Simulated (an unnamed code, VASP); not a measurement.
# TiPd (Ti-Pd-Pd-Ti stack, (111) layers) in two plane-wave programs

Wanted: the spread between two codes on one cell, functional and k mesh. The cell is taken from a series of runs on this material, whose earlier steps may have relaxed, scaled, displaced or heated it; both programs get it as it stands.

Main program and level: unnamed code; plane waves, with VASP 6.6.1 beside it; PBEsol.

## (1) Starting point

The cell holds 4 atoms: 2 Ti and 2 Pd. Its edges and angles: a = 2.793 Å, b = 2.793 Å, c = 37.275 Å, α = 90.0°, β = 90.0°, γ = 120.0°. It derives from TiPd. Vacuum lies along c.

## (2) VASP: zone-centre phonons, PBEsol

Second derivatives magnify differences that forces hide, and they need a tight electronic threshold.

Lines of VASP's logs that name or quote its potential files are left out.

INCAR reads:

```
SYSTEM = TiPd
PREC = Accurate
ENCUT = 500
EDIFF = 1E-08
NELM = 120
ISMEAR = 1
SIGMA = 0.2
LREAL = .FALSE.
ALGO = Normal
GGA = PS
NBANDS = 28
LASPH = .TRUE.
LORBIT = 11
LWAVE = .FALSE.
LCHARG = .FALSE.
ISIF = 2
IBRION = 8
GGA_COMPAT = .FALSE.
NELMDL = -8
KPAR = 2
```

POSCAR reads:

```
TiPd
1.0
    2.7925944902     -0.0000029308      0.0000000000
   -1.3962947070      2.4184592364      0.0000000000
    0.0000000000      0.0000000000     37.2753573569
Ti Pd
2 2
Direct
    0.0000000000      0.0000000000      0.1503744011
    0.0000000000      0.0000000000      0.3254809966
    0.3333333333      0.6666666667      0.2065628467
    0.6666666667      0.3333333333      0.2692925510
```

KPOINTS reads:

```
Automatic mesh
0
Gamma
6 6 1
0 0 0
```

Potentials, in the order of the species: Ti_sv and Pd (PBE family, release 64).

On the command line:

```console
$ mpirun -np 2 vasp_std
```

Numbers of over 12 decimals in the logs are rounded to 6 here.

Log:

```text
[banner, memory and clock lines left out]
running    2 mpi-ranks, on    1 nodes
 distrk:  each k-point on    1 cores,    2 groups
 distr:  one band on    1 cores,    1 groups

 POSCAR found type information on POSCAR TiPd
 POSCAR found :  2 types and       4 ions
|                                                                             |
|               ----> ADVICE to this user running VASP <----                  |
|                                                                             |
|     You enforced a specific xc type in the INCAR file but a different       |
|     [... a line on the potential file left out ...]
|     I HOPE YOU KNOW WHAT YOU ARE DOING!                                     |
|                                                                             |

 LDA part: xc-table for (Slater+PW92), standard interpolation
 POSCAR, INCAR and KPOINTS ok, starting setup
 FFT: planning ... GRIDC
 FFT: planning ... GRID_SOFT
 FFT: planning ... GRID
 WAVECAR not read
 entering main loop
       N       E                     dE             d eps       ncg     rms          rms(c)
DAV:   1     0.389126663822E+03    0.38913E+03   -0.21394E+04   496   0.135E+03
DAV:   2     0.155113587730E+02   -0.37362E+03   -0.36309E+03   432   0.379E+02
DAV:   3    -0.253368990701E+02   -0.40848E+02   -0.39339E+02   684   0.109E+02
DAV:   4    -0.305017087910E+02   -0.51648E+01   -0.51282E+01   608   0.324E+01
DAV:   5    -0.309091255890E+02   -0.40742E+00   -0.40735E+00   528   0.757E+00
DAV:   6    -0.309192320756E+02   -0.10106E-01   -0.10106E-01   576   0.147E+00
DAV:   7    -0.309197807263E+02   -0.54865E-03   -0.54865E-03   564   0.256E-01
DAV:   8    -0.309197865471E+02   -0.58208E-05   -0.58206E-05   576   0.331E-02    0.164E+01
DAV:   9    -0.289918144065E+02    0.19280E+01   -0.22065E+01   564   0.307E+01    0.103E+01
DAV:  10    -0.330088978843E+02   -0.40171E+01   -0.60031E+01   520   0.458E+01    0.160E+01
DAV:  11    -0.291876791717E+02    0.38212E+01   -0.70057E+00   512   0.156E+01    0.836E+00
DAV:  12    -0.277958921299E+02    0.13918E+01   -0.10103E+01   592   0.135E+01    0.158E+00
DAV:  13    -0.278221298236E+02   -0.26238E-01   -0.30356E-01   456   0.351E+00    0.140E+00
DAV:  14    -0.278089376956E+02    0.13192E-01   -0.51670E-02   492   0.159E+00    0.590E-01
[...]
DAV:  28    -0.278076955067E+02   -0.18967E-05   -0.38818E-08   300   0.876E-04    0.497E-04
DAV:  29    -0.278076966610E+02   -0.11543E-05   -0.38790E-08   280   0.547E-04    0.283E-04
DAV:  30    -0.278076969454E+02   -0.28439E-06   -0.61812E-09   276   0.455E-04    0.751E-05
DAV:  31    -0.278076973676E+02   -0.42219E-06   -0.74484E-09   260   0.259E-04    0.147E-04
DAV:  32    -0.278076975283E+02   -0.16071E-06   -0.25682E-09   276   0.222E-04    0.201E-05
DAV:  33    -0.278076975998E+02   -0.71505E-07   -0.52682E-10   252   0.133E-04    0.614E-05
DAV:  34    -0.278076976300E+02   -0.30225E-07   -0.90575E-11   244   0.120E-04    0.989E-06
DAV:  35    -0.278076976370E+02   -0.69585E-08    0.14599E-10   244   0.441E-05
   1 F= -.27807698E+02 E0= -.27789534E+02  d E =-.544907E-01
 Linear response reoptimize wavefunctions to high precision
DAV:   1    -0.278076976397E+02   -0.27030E-08    0.19061E-10   244   0.307E-05
DAV:   2    -0.278076976397E+02   -0.43656E-10    0.20965E-10   244   0.104E-05
 Linear response DOF=           4
 Linear response progress:
  Degree of freedom:   1/  4
       N       E                     dE             d eps       ncg     rms          rms(c)
RMM:   1    -0.460655048075E+00   -0.46066E+00    0.46799E+01  1121   0.122E+02
RMM:   2    -0.436011977001E+00    0.24643E-01   -0.32410E-01  1976   0.347E+00    0.271E-01
RMM:   3    -0.434152366685E+00    0.18596E-02   -0.25092E-02  2201   0.844E-01    0.125E-01
RMM:   4    -0.438202725393E+00   -0.40504E-02   -0.94078E-03  2577   0.385E-01    0.650E-01
RMM:   5    -0.434930073837E+00    0.32727E-02   -0.13699E-03  2332   0.171E-01    0.213E-02
RMM:   6    -0.435381524057E+00   -0.45145E-03   -0.40123E-04  2817   0.778E-02    0.139E-02
RMM:   7    -0.435760172341E+00   -0.37865E-03   -0.62732E-05  2413   0.348E-02    0.104E-02
RMM:   8    -0.435998614664E+00   -0.23844E-03   -0.20775E-05  2543   0.194E-02    0.768E-03
RMM:   9    -0.436039053187E+00   -0.40439E-04   -0.10642E-05  2791   0.938E-03    0.301E-03
RMM:  10    -0.436058500629E+00   -0.19447E-04   -0.31410E-06  2759   0.532E-03    0.137E-03
RMM:  11    -0.436062369835E+00   -0.38692E-05   -0.23829E-06  2703   0.352E-03    0.129E-03
RMM:  12    -0.436064736958E+00   -0.23671E-05   -0.21552E-06  2786   0.247E-03    0.282E-04
RMM:  13    -0.436063333013E+00    0.14039E-05   -0.14458E-06  2846   0.189E-03    0.428E-05
RMM:  14    -0.436063367542E+00   -0.34529E-07   -0.12408E-06  2888   0.148E-03    0.394E-05
RMM:  15    -0.436063652965E+00   -0.28542E-06   -0.98129E-07  2854   0.125E-03    0.250E-05
RMM:  16    -0.436064118554E+00   -0.46559E-06   -0.88438E-07  2810   0.111E-03    0.141E-05
RMM:  17    -0.436064050001E+00    0.68553E-07   -0.65008E-07  2846   0.100E-03    0.204E-05
RMM:  18    -0.436064104023E+00   -0.54022E-07   -0.62087E-07  2874   0.921E-04    0.212E-05
RMM:  19    -0.436064089156E+00    0.14867E-07   -0.45253E-07  2787   0.857E-04    0.426E-05
RMM:  20    -0.436064163796E+00   -0.74640E-07   -0.42823E-07  2700   0.805E-04    0.370E-05
[...]
N       E                     dE             d eps       ncg     rms          rms(c)
RMM:   1    -0.987478570562E+00   -0.98748E+00    0.19748E+01   397   0.115E+02
RMM:   2    -0.943578984080E+00    0.43900E-01   -0.33652E-01   641   0.337E+00    0.301E-01
RMM:   3    -0.965129242451E+00   -0.21550E-01   -0.43122E-02   767   0.102E+00    0.184E+00
RMM:   4    -0.945440400771E+00    0.19689E-01   -0.19875E-02   784   0.503E-01    0.167E-01
RMM:   5    -0.947609648649E+00   -0.21692E-02   -0.14736E-03   767   0.220E-01    0.264E-01
RMM:   6    -0.947153529090E+00    0.45612E-03   -0.72568E-04   724   0.145E-01    0.148E-01
RMM:   7    -0.947613004592E+00   -0.45948E-03   -0.17692E-04   778   0.751E-02    0.180E-02
RMM:   8    -0.947813499825E+00   -0.20050E-03   -0.67859E-05   886   0.353E-02    0.266E-02
RMM:   9    -0.947872907967E+00   -0.59408E-04   -0.11963E-05   826   0.164E-02    0.189E-02
RMM:  10    -0.947930731459E+00   -0.57823E-04   -0.41745E-06   809   0.941E-03    0.116E-03
RMM:  11    -0.947921576378E+00    0.91551E-05   -0.35186E-06   931   0.468E-03    0.147E-03
RMM:  12    -0.947919898016E+00    0.16784E-05   -0.93471E-07   941   0.221E-03    0.527E-04
RMM:  13    -0.947918558929E+00    0.13391E-05   -0.62443E-08   888   0.137E-03    0.198E-04
RMM:  14    -0.947918135182E+00    0.42375E-06   -0.13101E-06   917   0.878E-04    0.848E-05
RMM:  15    -0.947917704588E+00    0.43059E-06   -0.48880E-07   925   0.656E-04    0.151E-04
RMM:  16    -0.947915360933E+00    0.23437E-05   -0.78246E-07   915   0.508E-04    0.836E-05
RMM:  17    -0.947914951413E+00    0.40952E-06   -0.44542E-07   914   0.391E-04    0.306E-05
RMM:  18    -0.947914340795E+00    0.61062E-06   -0.49538E-07   926   0.339E-04    0.182E-05
RMM:  19    -0.947914242438E+00    0.98357E-07   -0.30851E-07   923   0.279E-04    0.212E-05
RMM:  20    -0.947914184724E+00    0.57714E-07   -0.23738E-07   932   0.244E-04    0.136E-05
RMM:  21    -0.947914116607E+00    0.68117E-07   -0.95092E-08   947   0.217E-04    0.135E-05
RMM:  22    -0.947913956499E+00    0.16011E-06   -0.75755E-08   900   0.203E-04    0.472E-06
RMM:  23    -0.947914021010E+00   -0.64511E-07   -0.53487E-08   991   0.177E-04    0.713E-06
RMM:  24    -0.947914018671E+00    0.23390E-08   -0.17234E-08   982   0.161E-04    0.779E-06
 first order change of Fermi-energy   0.19484E+00
 force on displaced ion       1 direction 3 :  -0.000   0.000  -6.876
 Linear response progress:
  Degree of freedom:   3/  4
       N       E                     dE             d eps       ncg     rms          rms(c)
RMM:   1    -0.241042188291E+00   -0.24104E+00   -0.23118E-01  2094   0.245E+00
RMM:   2    -0.241110938035E+00   -0.68750E-04   -0.19547E-02  2232   0.609E-01    0.985E-02
RMM:   3    -0.240753525885E+00    0.35741E-03   -0.98969E-04  2204   0.154E-01    0.632E-02
RMM:   4    -0.248334044436E+00   -0.75805E-02   -0.10530E-03  2250   0.150E-01    0.959E-01
RMM:   5    -0.240577208179E+00    0.77568E-02   -0.51294E-04  2166   0.121E-01    0.225E-02
RMM:   6    -0.240512282001E+00    0.64926E-04   -0.96631E-05  2297   0.459E-02    0.127E-02
RMM:   7    -0.240484539765E+00    0.27742E-04   -0.29078E-05  2444   0.201E-02    0.850E-03
RMM:   8    -0.240440304363E+00    0.44235E-04   -0.66264E-06  2575   0.104E-02    0.730E-03
RMM:   9    -0.240424449266E+00    0.15855E-04   -0.86835E-07  2659   0.463E-03    0.169E-03
RMM:  10    -0.240423514131E+00    0.93514E-06   -0.23047E-07  2778   0.214E-03    0.155E-03
RMM:  11    -0.240423193351E+00    0.32078E-06   -0.68867E-07  2683   0.117E-03    0.163E-03
RMM:  12    -0.240422197674E+00    0.99568E-06    0.45834E-07  2721   0.732E-04    0.606E-04
RMM:  13    -0.240422508902E+00   -0.31123E-06   -0.99720E-08  2846   0.428E-04    0.571E-05
RMM:  14    -0.240422487735E+00    0.21167E-07    0.13786E-07  2903   0.251E-04    0.441E-05
RMM:  15    -0.240422491897E+00   -0.41628E-08    0.95395E-08  2879   0.170E-04    0.412E-05
 first order change of Fermi-energy   0.12431E-03
 force on displaced ion       3 direction 1 :  -1.510   0.001   0.002
 Linear response progress:
  Degree of freedom:   4/  4
       N       E                     dE             d eps       ncg     rms          rms(c)
RMM:   1    -0.307660851824E+00   -0.30766E+00   -0.23238E-01   822   0.278E+00
RMM:   2    -0.305219600984E+00    0.24413E-02   -0.17385E-02   743   0.678E-01    0.266E-01
RMM:   3    -0.555532715978E+00   -0.25031E+00   -0.30121E-02   812   0.776E-01    0.617E+00
RMM:   4    -0.308541813539E+00    0.24699E+00   -0.16523E-02   764   0.614E-01    0.410E-01
RMM:   5    -0.305218344853E+00    0.33235E-02   -0.41843E-03   700   0.366E-01    0.134E-01
RMM:   6    -0.305311977108E+00   -0.93632E-04   -0.83878E-04   761   0.140E-01    0.549E-02
RMM:   7    -0.305425880706E+00   -0.11390E-03   -0.30914E-04   736   0.894E-02    0.730E-02
RMM:   8    -0.305465972607E+00   -0.40092E-04   -0.11303E-04   767   0.521E-02    0.779E-02
RMM:   9    -0.305406572971E+00    0.59400E-04   -0.28197E-05   825   0.236E-02    0.241E-02
RMM:  10    -0.305360010130E+00    0.46563E-04   -0.66695E-06   840   0.125E-02    0.250E-02
RMM:  11    -0.305356844914E+00    0.31652E-05    0.19441E-06   771   0.676E-03    0.613E-03
RMM:  12    -0.305354223866E+00    0.26210E-05   -0.15239E-06   945   0.321E-03    0.154E-03
RMM:  13    -0.305354417399E+00   -0.19353E-06   -0.81450E-07   868   0.157E-03    0.899E-04
RMM:  14    -0.305354391234E+00    0.26164E-07   -0.14501E-07   914   0.904E-04    0.177E-04
RMM:  15    -0.305355361522E+00   -0.97029E-06   -0.72897E-07   927   0.496E-04    0.200E-04
RMM:  16    -0.305355358691E+00    0.28309E-08   -0.11647E-07   868   0.387E-04    0.104E-04
RMM:  17    -0.305355465014E+00   -0.10632E-06   -0.51724E-07   945   0.234E-04    0.420E-05
RMM:  18    -0.305355203609E+00    0.26141E-06    0.13496E-07   904   0.183E-04    0.295E-05
RMM:  19    -0.305355208003E+00   -0.43940E-08   -0.27183E-07   953   0.141E-04    0.246E-05
RMM:  20    -0.305355132929E+00    0.75073E-07   -0.28063E-10   962   0.110E-04    0.925E-06
RMM:  21    -0.305355141228E+00   -0.82985E-08   -0.19417E-07   975   0.951E-05    0.798E-06
RMM:  22    -0.305355162565E+00   -0.21338E-07   -0.71614E-08   946   0.899E-05    0.589E-06
RMM:  23    -0.305355168013E+00   -0.54478E-08   -0.14359E-07   966   0.826E-05    0.163E-06
RMM:  24    -0.305355166465E+00    0.15487E-08    0.13415E-09   976   0.783E-05    0.191E-06
 first order change of Fermi-energy  -0.13769E+00
 force on displaced ion       3 direction 3 :   0.000  -0.000  -9.856
 Linear response finished
```

[end of part 1 of 3]

[Lines on the potential files, build, host, timing and source positions are cut from VASP's logs without a mark.]

[Logs are printed without paths, hosts, clocks, repeated set-up lines and the standing remarks that a program may print on its own settings, such as how far it seeks lower states.]

[Hosts, paths, dates, database ids (printed as entryN), source tags and the programs' standing remarks are cut or masked in the printed files.]

[VASP runs that did not converge can be left out without a line of their own.]
